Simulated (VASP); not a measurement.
Calculation: PBE GGA with D3 dispersion (zero damping), VASP's PBE PAW potentials (set 64) (plane waves; VASP).

VASP ran on this input.

File POSCAR:
```
TlCl
1
    4.0984078669     0.0000000000     0.0000000000
    0.0000000000     4.0984078669     0.0000000000
    0.0000000000     0.0000000000     4.0984078669
Tl Cl
1 1
Direct
  0.0000000000   0.0000000000   0.0000000000
  0.5000000000   0.5000000000   0.5000000000
```

### INCAR
```
! general
SYSTEM  = TlCl
PREC    = Accurate
ENCUT   = 520
LREAL   = .FALSE.
LASPH   = .TRUE.
ICHARG  = 11

! electronic loop
EDIFF   = 1E-7
NELM    = 100
ALGO    = Normal
LMAXMIX = 4

! smearing
ISMEAR  = 0
SIGMA   = 0.05

! functional
GGA     = PE
IVDW    = 11

! output
LWAVE   = .FALSE.
LCHARG  = .FALSE.
LORBIT  = 11
```

File KPOINTS:
```
k-points along high-symmetry lines
15
Line-mode
Reciprocal
  0.000000   0.000000   0.000000 ! GAMMA
  0.000000   0.500000   0.000000 ! X

  0.000000   0.500000   0.000000 ! X
  0.500000   0.500000   0.000000 ! M

  0.500000   0.500000   0.000000 ! M
  0.000000   0.000000   0.000000 ! GAMMA

  0.000000   0.000000   0.000000 ! GAMMA
  0.500000   0.500000   0.500000 ! R

  0.500000   0.500000   0.500000 ! R
  0.000000   0.500000   0.000000 ! X

  0.500000   0.500000   0.500000 ! R
  0.500000   0.500000   0.000000 ! M
```

POTCAR, in this order: Tl_d Cl (PBE.64 set). Program: vasp_std. Read from the step before: CHGCAR.

Output of the run:

### OSZICAR
```
       N       E                     dE             d eps       ncg     rms          rms(c)
DAV:   1     0.975160399199E+02    0.97516E+02   -0.99582E+03  2592   0.123E+03
DAV:   2    -0.132117472707E+01   -0.98837E+02   -0.95568E+02  3222   0.249E+02
DAV:   3    -0.579516713845E+01   -0.44740E+01   -0.44655E+01  2682   0.463E+01
DAV:   4    -0.583290783528E+01   -0.37741E-01   -0.37737E-01  3102   0.507E+00
DAV:   5    -0.583337636851E+01   -0.46853E-03   -0.46853E-03  2934   0.568E-01
DAV:   6    -0.583338645136E+01   -0.10083E-04   -0.10083E-04  3116   0.807E-02
DAV:   7    -0.583338672090E+01   -0.26954E-06   -0.26951E-06  3012   0.123E-02
DAV:   8    -0.583338672846E+01   -0.75604E-08   -0.76040E-08  2446   0.211E-03
   1 F= -.63904332E+01 E0= -.63904332E+01  d E =-.210409E-14
```

OUTCAR:
```
 val. band max:        0.7636383627   @ k =   0.0000   0.5000   0.0000

 cond. band min:       3.2392821350   @ k =   0.0000   0.5000   0.0000



 k-point     1 :       0.0000    0.0000    0.0000
  band No.  band energies     occupation
      1     -11.9791      2.00000
      2      -8.9476      2.00000
      3      -8.9476      2.00000
      4      -8.8100      2.00000
      5      -8.8100      2.00000
      6      -8.8100      2.00000
      7      -3.4202      2.00000
      8       0.0289      2.00000
      9       0.0289      2.00000
     10       0.0289      2.00000
     11       7.8127      0.00000
     12       7.8127      0.00000
     13       7.8127      0.00000
     14       8.9611      0.00000

 k-point     2 :       0.0000    0.0357    0.0000
  band No.  band energies     occupation
      1     -11.9776      2.00000
      2      -8.9476      2.00000
      3      -8.9464      2.00000
      4      -8.8105      2.00000
      5      -8.8105      2.00000
      6      -8.8099      2.00000
      7      -3.4236      2.00000
      8       0.0320      2.00000
      9       0.0322      2.00000
     10       0.0322      2.00000
     11       7.6555      0.00000
     12       7.8048      0.00000
     13       7.8048      0.00000
     14       8.9697      0.00000

 k-point     3 :       0.0000    0.0714    0.0000
  band No.  band energies     occupation
      1     -11.9730      2.00000
      2      -8.9473      2.00000
      3      -8.9427      2.00000
      4      -8.8119      2.00000
      5      -8.8119      2.00000
      6      -8.8098      2.00000
      7      -3.4337      2.00000
      8       0.0416      2.00000
      9       0.0419      2.00000
     10       0.0419      2.00000
     11       7.2998      0.00000
     12       7.7816      0.00000
     13       7.7816      0.00000
     14       8.9953      0.00000

 k-point     4 :       0.0000    0.1071    0.0000
  band No.  band energies     occupation
      1     -11.9657      2.00000
...
```

The density is held fixed in this step, so its total energy and stress have no physical meaning. Unless said otherwise, spin-orbit coupling is left out, though it shifts the bands of the heavy elements here.

The compound is TlCl in the CsCl type structure. It was relaxed first, which changed the volume by +22 %.
